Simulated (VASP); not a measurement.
**AcTe: single point with PBE**

The system is AcTe.

```
Ac Te
1.0
     0.00000    3.44690    3.44690
     3.44690    0.00000    3.44690
     3.44690    3.44690    0.00000
Ac Te
1 1
Direct
  0.50000 0.50000 0.50000
  0.00000 0.00000 0.00000
```

The cell comes from a database or a generator and needn't be the stable form of this composition.

* Program: VASP 6.6.1
* Task: single point
* Functional: PBE
* Potentials or basis: VASP PAW PBE potentials, release 64 (Ac, Te)
* Cutoff: 520 eV
* k mesh: 10 × 10 × 10
* Occupations: gaussian, width 0.05 eV
* Spin: no spin polarisation

```json
{
  "Pressure": "-3.8 GPa",
  "Band gap on the k mesh": "none (metal or under the smearing width)"
}
```

Levels at points of the mesh, in eV from the Fermi level:
```
           k point  band 7  band 8  band 9  band 10  band 11  band 12
(0.00, 0.00, 0.00)   -2.71   -2.71   -0.22     0.00     0.00     0.00
(0.50, 0.00, 0.00)   -3.89   -3.89    1.15     1.97     2.13     2.13
(0.50, 0.50, 0.00)   -3.01   -3.01   -1.47     1.19     1.66     2.98
```

It took 50 s on 1 thread of Intel(R) Xeon(R) Platinum 8488C (Sapphire Rapids), on a shared host, peak memory 0.26 GiB.

Caveat: spin-orbit coupling is left out, which moves the levels of the heavy elements.
